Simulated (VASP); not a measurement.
VASP runs on CoO (rock salt, AFM-II order) share one base input (PBE GGA, plane waves, VASP's PBE PAW potentials (set 64)) and change the settings named in each case.

INCAR:
```
! general
SYSTEM  = CoO
PREC    = Accurate
ENCUT   = 520
LREAL   = F
LASPH   = T

! electronic loop
EDIFF   = 1E-6
NELM    = 100
ALGO    = Normal
LMAXMIX = 4

! smearing
ISMEAR  = 0
SIGMA   = 0.05

! functional
GGA     = PE

! spin
ISPIN   = 2
MAGMOM  = 3.0 -3.0 2*0.0

! ions
ISIF    = 2

! output
LWAVE   = F
LCHARG  = F
LORBIT  = 10
```

**POSCAR**
```
CoO
1
    4.2600000000     2.1300000000     2.1300000000
    2.1300000000     4.2600000000     2.1300000000
    2.1300000000     2.1300000000     4.2600000000
Co O
2 2
Direct
  0.0000000000   0.0000000000   0.0000000000
  0.5000000000   0.5000000000   0.5000000000
  0.2500000000   0.2500000000   0.2500000000
  0.7500000000   0.7500000000   0.7500000000
```

KPOINTS:
```
kpoints
0
gamma
  8 8 8
0 0 0
```

POTCAR, in this order: Co O (PBE.64 set). Program: vasp_std.

| change | E(σ→0) (eV/atom) | pressure (GPa) | gap on the mesh (eV) | −TS (eV) |
|---|---|---|---|---|
| base run | -6.5956 | -3.67 | 0.00 | -0.0085 |
| LDAU = .TRUE., LDAUJ = 0 0, LDAUL = 2 -1, LDAUTYPE = 2, LDAUU = 1.0 0 | -6.4078 | -0.02 | 0.60 | 0.0000 |
| LDAU = .TRUE., LDAUJ = 0 0, LDAUL = 2 -1, LDAUTYPE = 2, LDAUU = 2.0 0 | -6.2564 | 1.20 | 1.35 | 0.0000 |
| LDAU = .TRUE., LDAUJ = 0 0, LDAUL = 2 -1, LDAUTYPE = 2, LDAUU = 3.0 0 | -6.1262 | 2.09 | 2.04 | 0.0000 |
| LDAU = .TRUE., LDAUJ = 0 0, LDAUL = 2 -1, LDAUTYPE = 2, LDAUU = 4.0 0 | -6.0129 | ? | ? | 0.0000 |
| LDAU = .TRUE., LDAUJ = 0 0, LDAUL = 2 -1, LDAUTYPE = 2, LDAUU = 5.0 0 | -5.2527 | -3.24 | 0.00 | -0.0126 |
| LDAU = .TRUE., LDAUJ = 0 0, LDAUL = 2 -1, LDAUTYPE = 2, LDAUU = 6.0 0 | -5.1610 | -1.10 | 0.00 | -0.0091 |
| LDAU = .TRUE., LDAUJ = 0 0, LDAUL = 2 -1, LDAUTYPE = 2, LDAUU = 8.0 0 | -4.8027 | -1.85 | 0.00 | -0.0098 |
| LDAU = .TRUE., LDAUJ = 0 0, LDAUL = 2 -1, LDAUTYPE = 2, LDAUU = 5.0 0, LMAXMIX = 2 | -5.9147 | 3.05 | 2.75 | 0.0000 |

The runs at U = 5, 6 and 8 eV with LMAXMIX = 4 converged on a higher, metallic state, not the ground state: at U = 5 eV the last row finds an insulator far lower in energy (-5.9147 against -5.2527 eV/atom). Their zero gaps and negative pressures are not an effect of U.

**Question.** What belongs in the gaps?

**Answer.** 
- LDAU = .TRUE., LDAUJ = 0 0, LDAUL = 2 -1, LDAUTYPE = 2, LDAUU = 4.0 0, pressure (GPa): 2.64
- LDAU = .TRUE., LDAUJ = 0 0, LDAUL = 2 -1, LDAUTYPE = 2, LDAUU = 4.0 0, gap on the mesh (eV): 2.52

Energies of different potentials or functionals have different zeros.

Left out are runs that ran out of time, are held back, or changed the cell or the kind of run, fixed moments of cells without a moment, rows past the twelfth, gaps on odd meshes, pressures of charged cells and columns that move by less than the noise.

The compound is CoO in the rock salt, AFM-II order structure. The cell was not relaxed at this level. The spin order named is that of the starting moments; other starts were not tried.
